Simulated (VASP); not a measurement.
```
CELL_PARAMETERS angstrom
      0.00000     2.16240     2.16240
      2.16240     0.00000     2.16240
      2.16240     2.16240     0.00000
ATOMIC_POSITIONS crystal
  Ti 0.00000 0.00000 0.00000
  N  0.50000 0.50000 0.50000
```

The base run (VASP): PBE GGA, plane waves, VASP's PBE PAW potentials (set 64). Numerical set-up: 520 eV cut-off, 13×13×13 Γ-centred mesh, first-order Methfessel-Paxton smearing of 0.10 eV, potentials Ti_sv N.

One setting is varied; ΔE counts from the most expensive setting. The base run took about 30 core-seconds. Times come from single runs on busy shared machines, so they are rough: good to a factor of about 2.

Pressures at a finite cut-off, here 520 eV, hold a Pulay part, which wasn't tested here.

```tsv
setting	cost over the base run	electronic steps	ΔE (meV/atom)	pressure (GPa)
KPOINTS 2×2×2 Γ-centred mesh	about 1/2	18	293.3	-9.17
KPOINTS 1×1×1 Γ-centred mesh	about 1/2	54	9466.0	119.26
KPOINTS 10×10×10 Γ-centred mesh	within a factor of 2	15	-0.8	-13.08
base run	reference	15	-0.7	-13.11
KPOINTS 15×15×15 Γ-centred mesh	within a factor of 2	15	-0.3	-13.06
KPOINTS 18×18×18 Γ-centred mesh	within a factor of 2	15	0.0	-13.06
KPOINTS 16×16×16 Γ-centred mesh	within a factor of 2	15	0.1	-13.08
```

Left out are runs that failed, have no time on record or changed the cell.

The compound is TiN in the rock salt structure. The cell was not relaxed at this level.
